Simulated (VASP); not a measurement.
VASP runs on AgI (wurtzite) share one base input (PBE GGA, plane waves, VASP's PBE PAW potentials (set 64)) and change the settings named in each case.

**POSCAR**
```
AgI
7.66020
  0.3055925433  -0.5293018459   0.0000000000
  0.3055925433   0.5293018459   0.0000000000
  0.0000000000   0.0000000000   1.0000000000
Ag I
2 2
Cart
  0.3055925433  -0.1764343015   0.5000000000
  0.3055925433   0.1764343015   0.0000000000
  0.3055925433  -0.1764343015   0.8750000000
  0.3055925433   0.1764343015   0.3750000000
```

File KPOINTS:
```
Automatic mesh
0
Gamma
5 5 3
0 0 0
```

INCAR:
```
LWAVE = .FALSE.
LMAXMIX = 4
NELM = 100   # most electronic steps
EDIFF = 1E-6
ISMEAR = 0   # Gaussian
ENCUT = 400   # plane-wave cut-off (eV)
ISIF = 2   # forces and stress, cell fixed
SYSTEM = AgI
PREC = Accurate
LREAL = .FALSE.   # projection in real space or not
LASPH = .TRUE.   # aspherical one-centre terms
ALGO = Normal   # blocked Davidson
LCHARG = .FALSE.
SIGMA = 0.05   # width (eV)
GGA = PE
```

POTCAR, in this order: Ag I (PBE.64 set). Program: vasp_std.

| change | P (GPa) | electronic steps |
|---|---|---|
| base run | -0.11 | 15 |
| ALGO = Fast | -0.10 | 13 |
| ALGO = VeryFast | -0.10 | 20 |
| ALGO = All | -0.10 | 15 |
| ALGO = Damped | -0.10 | 22 |
| ALGO = Conjugate | -0.10 | 15 |

The compound is AgI in the wurtzite structure. The cell was not relaxed at this level.
